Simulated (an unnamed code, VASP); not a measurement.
# MgI2 (1T-MgI2 bilayer, AA): VASP beside the unnamed code, part 2 of 2

Wanted: the spread between two codes on one cell, functional and k mesh. Of the first pair: The structure shown is the start of the unnamed-code relaxation below; VASP solves that cell, so the two are compared at the walk's first step.

VASP 6.6.1 and the unnamed code.

So far: Set-up; the unnamed code: relaxation, PBE with D3(BJ); VASP: single point, PBE with D3(BJ), start cell, pair 1.

## (3) VASP: single point, PBE with D3(BJ), start cell, pair 1 (continued)

Level of this step: PBE with D3(BJ); plane waves and PAW (I, Mg) (VASP).

Numbers of over 12 decimals in the logs are rounded to 6 here.

OUTCAR, selected parts (step 3):

```text
ion  position               nearest neighbor table
   1  0.667  0.333  0.412-   5 2.75   5 2.75   5 2.75   2 3.55   2 3.55   2 3.55
   2  0.333  0.667  0.466-   5 2.75   5 2.75   5 2.75   1 3.55   1 3.55   1 3.55
   3  0.667  0.333  0.534-   6 2.75   6 2.75   6 2.75   4 3.55   4 3.55   4 3.55
   4  0.333  0.667  0.588-   6 2.75   6 2.75   6 2.75   3 3.55   3 3.55   3 3.55
   5  0.000  0.000  0.439-   1 2.75   2 2.75   1 2.75   1 2.75   2 2.75   2 2.75
   6  0.000  0.000  0.561-   3 2.75   3 2.75   3 2.75   4 2.75   4 2.75   4 2.75

  LATTYP: Found a hexagonal cell.
 ALAT       =     4.2000000000
 C/A-ratio  =    11.4248111905

 Subroutine GETGRP returns: Found 12 space group operations
 (whereof 12 operations were pure point group operations)

The static configuration has the point symmetry D_3d.

 Found     19 irreducible k-points:

   k-points           NKPTS =     19   k-points in BZ     NKDIM =     19   number of bands    NBANDS=     22

   dimension x,y,z NGX =    32 NGY =   32 NGZ =  360
   dimension x,y,z NGXF=    64 NGYF=   64 NGZF=  720

   ENCUT  =  520.0 eV  38.22 Ry    6.18 a.u.   7.81  7.81 89.22*2*pi/ulx,y,z

   NELECT =      32.0000    total number of electrons

 k-points in reciprocal lattice and weights: Automatic mesh
   0.00000000  0.00000000  0.00000000       0.007
   0.08333333 -0.00000000  0.00000000       0.042
   0.16666667 -0.00000000  0.00000000       0.042
   0.25000000  0.00000000  0.00000000       0.042
   0.33333333 -0.00000000  0.00000000       0.042
   0.41666667  0.00000000  0.00000000       0.042
   0.50000000  0.00000000  0.00000000       0.021
   0.08333333  0.08333333  0.00000000       0.042
   0.16666667  0.08333333  0.00000000       0.083
[...]
0.33333333  0.25000000  0.00000000       0.083
   0.33333333  0.33333333  0.00000000       0.014

 dipolmoment           0.000000      0.000000     -0.000008 electrons x Angstroem

 average (electrostatic) potential at core
       1 -98.6202       2 -98.6321       3 -98.6322       4 -98.6203       5 -44.7346
       6 -44.7347

 E-fermi :  -1.9928

 k-point     1 :       0.0000    0.0000    0.0000
  band No.  band energies     occupation
    ...
     12      -4.4515      2.00000
     13      -4.4515      2.00000
     14      -4.3883      2.00000
     15      -4.3883      2.00000
     16      -3.6219      2.00000
     17       0.1571      0.00000
     18       0.4085      0.00000
     19       0.6121      0.00000
     20       0.6978      0.00000
     21       1.9614      0.00000
    ...

 k-point     2 :       0.0833   -0.0000    0.0000
  band No.  band energies     occupation
    ...
     12      -4.5876      2.00000
     13      -4.4258      2.00000
     14      -4.3458      2.00000
     15      -4.2692      2.00000
     16      -3.5429      2.00000
     17       0.4712      0.00000
     18       0.6550      0.00000
     19       0.7761      0.00000
     20       0.9072      0.00000
     21       1.7907      0.00000
    ...

 k-point     3 :       0.1667   -0.0000    0.0000
  band No.  band energies     occupation
    ...
     12      -4.9074      2.00000
     13      -4.4131      2.00000
     14      -4.2968      2.00000
     15      -4.0774      2.00000
     16      -3.5188      2.00000
     17       0.6970      0.00000
     18       0.7995      0.00000
     19       1.2159      0.00000
     20       1.3441      0.00000
     21       1.8550      0.00000
    ...

 Edisp (eV)   -1.77247

  Total       7.85228     7.85229    12.16021     0.00000    -0.00000     0.00000
  in kB      17.16244    17.16244    26.57812     0.00000    -0.00000     0.00000
  external pressure =       20.30 kB  Pullay stress =        0.00 kB

  energy-cutoff  :      520.00
  volume of cell :      733.04
      direct lattice vectors                 reciprocal lattice vectors
     4.200000000  0.000000000  0.000000000     0.238095238  0.137464338  0.000000000
    -2.100000000  3.637307000  0.000000000     0.000000000  0.274928677  0.000000000
     0.000000000  0.000000000 47.984207000     0.000000000  0.000000000  0.020840190

 POSITION                                       TOTAL-FORCE (eV/Angst)
 -----------------------------------------------------------------------------------
      2.10000      1.21244     19.75000        -0.000000      0.000000     -2.314110
     -0.00000      2.42487     22.34210        -0.000000      0.000000      2.225573
      2.10000      1.21244     25.64210        -0.000000     -0.000000     -2.225573
     -0.00000      2.42487     28.23421         0.000000     -0.000000      2.314110
      0.00000      0.00000     21.04605        -0.000000      0.000000      0.020938
      0.00000      0.00000     26.93816        -0.000000      0.000000     -0.020938
 -----------------------------------------------------------------------------------
    total drift:                                0.000000     -0.000000     -0.000786

  FREE ENERGIE OF THE ION-ELECTRON SYSTEM (eV)
  ---------------------------------------------------
  free  energy   TOTEN  =       -15.5026090583 eV

  energy  without entropy=      -15.5026090583  energy(sigma->0) =      -15.50260906

 vacuum level on the upper side and lower side of the slab         2.412         2.413

 total charge
# of ion       s       p       d       tot
------------------------------------------
    1        1.505   2.892   0.020   4.417
    2        1.506   2.892   0.022   4.420
    3        1.506   2.892   0.022   4.420
    4        1.505   2.892   0.020   4.417
    5        0.155   0.151   0.045   0.351
    6        0.155   0.151   0.045   0.351
--------------------------------------------------
tot          6.332  11.871   0.175  18.378

[... 3 further parts left out ...]
```

## (4) Comparison

Known differences besides the potentials themselves: the unnamed code cuts the interaction across the vacuum, VASP repeats the sheet with a dipole correction (LDIPOL); the data sets hold 88 valence electrons in the unnamed code (on its default PAW (the set named soft_2) files) and 32 in VASP; the cutoff is 420 eV in the unnamed code and 520 eV in VASP. Total energies have different zeros and are not compared.

Forces (eV/Å; atoms numbered as in POSCAR):

```csv
atom,"unnamed code x, y, z","VASP x, y, z"
I1,"0.000, 0.000, -2.320","0.000, 0.000, -2.314"
I2,"0.000, 0.000, 2.232","0.000, 0.000, 2.226"
I3,"0.000, 0.000, -2.232","0.000, 0.000, -2.226"
I4,"0.000, 0.000, 2.320","0.000, 0.000, 2.314"
Mg5,"0.000, 0.000, 0.021","0.000, 0.000, 0.021"
Mg6,"0.000, 0.000, -0.021","0.000, 0.000, -0.021"
```

The forces differ by 2.8 meV/Å r.m.s., which is 0.3 % of the r.m.s. force of 1.070 eV/Å (both taken over all components). Where the cell holds vacuum, a pressure given here is an average over it and none of the material.

## (5) the unnamed code: relaxation, PBE with D3(BJ)

This run makes the geometry at which the two programs are then compared.

The structure compared here is the end of the unnamed-code relaxation.

This is the run of step 2 again, met here at its other cell.

## (6) VASP: single point, PBE with D3(BJ), relaxed cell, pair 2

The same cell, functional, mesh and smearing now go to VASP, with its own data sets.

INCAR

```
SYSTEM = MgI2
PREC = Accurate
ENCUT = 520
EDIFF = 1E-06
NELM = 120
ISMEAR = -1
SIGMA = 0.05
LREAL = .FALSE.
ALGO = Normal
GGA = PE
IVDW = 12
NBANDS = 22
LORBIT = 11
LWAVE = .FALSE.
LCHARG = .FALSE.
ISIF = 2
LDIPOL = .TRUE.
IDIPOL = 3
DIPOL = 0.5 0.5 0.5
LVHAR = .TRUE.
LASPH = .TRUE.
GGA_COMPAT = .FALSE.
EFERMI = MIDGAP
NELMDL = -8
KPAR = 2
```

POSCAR

```
MgI2
1.0
    4.1275515724      0.0000000000      0.0000000000
   -2.0637757862      3.5745645171      0.0000000000
    0.0000000000      0.0000000000     47.9842071707
I Mg
4 2
Direct
    0.6666666667      0.3333333333      0.3935829562
    0.3333333333      0.6666666667      0.4635997963
    0.6666666667      0.3333333333      0.5364002037
    0.3333333333      0.6666666667      0.6064170438
    0.0000000000      0.0000000000      0.4286286103
    0.0000000000      0.0000000000      0.5713713897
```

KPOINTS

```
Automatic mesh
0
Gamma
12 12 1
0 0 0
```

The projector-augmented-wave data sets are I and Mg (PBE family, release 64).

Command:

```
mpirun -np 2 vasp_std
```

The program printed:

```text
[... set-up lines as in an earlier step ...]
 entering main loop
       N       E                     dE             d eps       ncg     rms          rms(c)
DAV:   1     0.251040714114E+03    0.25104E+03   -0.87058E+03   844   0.967E+02
DAV:   2     0.264944765023E+02   -0.22455E+03   -0.21517E+03  1394   0.156E+02
DAV:   3    -0.138932423637E+02   -0.40388E+02   -0.40180E+02  1038   0.759E+01
DAV:   4    -0.156599033597E+02   -0.17667E+01   -0.17649E+01  1152   0.206E+01
[...]
DAV:  23    -0.154069043896E+02   -0.32769E-05   -0.31823E-08   640   0.736E-04    0.117E-03
DAV:  24    -0.154069057403E+02   -0.13507E-05   -0.16767E-08   694   0.555E-04    0.573E-04
DAV:  25    -0.154069060513E+02   -0.31098E-06    0.47863E-09   622   0.274E-04
   1 F= -.17047768E+02 E0= -.17047768E+02  d E =-.830805E-16
```

OUTCAR, selected parts (step 6):

```text
 Edisp (eV)   -1.64086

  Total      -0.07355    -0.07355    -0.06314    -0.00000     0.00000     0.00000
  in kB      -0.16645    -0.16645    -0.14288    -0.00000     0.00000     0.00000
  external pressure =       -0.16 kB  Pullay stress =        0.00 kB

 POSITION                                       TOTAL-FORCE (eV/Angst)
 -----------------------------------------------------------------------------------
      2.06378      1.19152     18.88577         0.000000      0.000000      0.008315
     -0.00000      2.38304     22.24547         0.000000     -0.000000     -0.008296
      2.06378      1.19152     25.73874        -0.000000      0.000000      0.008296
     -0.00000      2.38304     29.09844        -0.000000     -0.000000     -0.008315
      0.00000      0.00000     20.56740         0.000000     -0.000000      0.000416
      0.00000      0.00000     27.41680        -0.000000      0.000000     -0.000416
 -----------------------------------------------------------------------------------
    total drift:                               -0.000000      0.000000      0.000000

  FREE ENERGIE OF THE ION-ELECTRON SYSTEM (eV)
  ---------------------------------------------------
  free  energy   TOTEN  =       -17.0477683880 eV

  energy  without entropy=      -17.0477683880  energy(sigma->0) =      -17.04776839

[... 1 part as in an earlier step ...]

[... 2 further parts left out ...]
[key lines of the parts left out:]
E-fermi :  -2.0500
```

## (7) Differences

What differs besides the data sets and the points named for the pairs above, as far as they apply: the data sets hold 88 valence electrons in the unnamed code (on its default PAW (the set named soft_2) files) and 32 in VASP. Total energies have different zeros and are not compared.

Both answers:

```csv
quantity,unnamed code,VASP,difference
gap on the k mesh (eV),3.597,3.580,+0.017
```

The largest component of a force difference here is 10 meV/Å. A gap on the mesh is an upper bound, since the band edges may lie between its points. Where the cell holds vacuum, a pressure given here is an average over it and none of the material.

## (8) Outcome

| Quantity | Value |
| --- | --- |
| r.m.s. force difference (single point, PBE with D3(BJ), start cell, pair 1) | 0.26 % of the r.m.s. force |
| difference in gap on the k mesh (single point, PBE with D3(BJ), relaxed cell, pair 2) | 0.017 eV |

The difference in gap on the k mesh is 0.017 eV (single point, PBE with D3(BJ), relaxed cell, pair 2), within the 0.08 eV picked in this series as the mark of a large difference. The data sets hold unlike numbers of valence electrons (88 in the unnamed code and 32 in VASP), so part of the differences may come from the potentials. How closely two codes agree says nothing of how well the functional describes the real material.

[Lines on the potential files, build, host, timing and source positions are cut from VASP's logs without a mark.]

[Logs are printed without paths, hosts, clocks, repeated set-up lines and the standing remarks that a program may print on its own settings, such as how far it seeks lower states.]

[Hosts, paths, dates, database ids (printed as entryN), source tags and the programs' standing remarks are cut or masked in the printed files.]

[VASP runs that did not converge can be left out without a line of their own.]
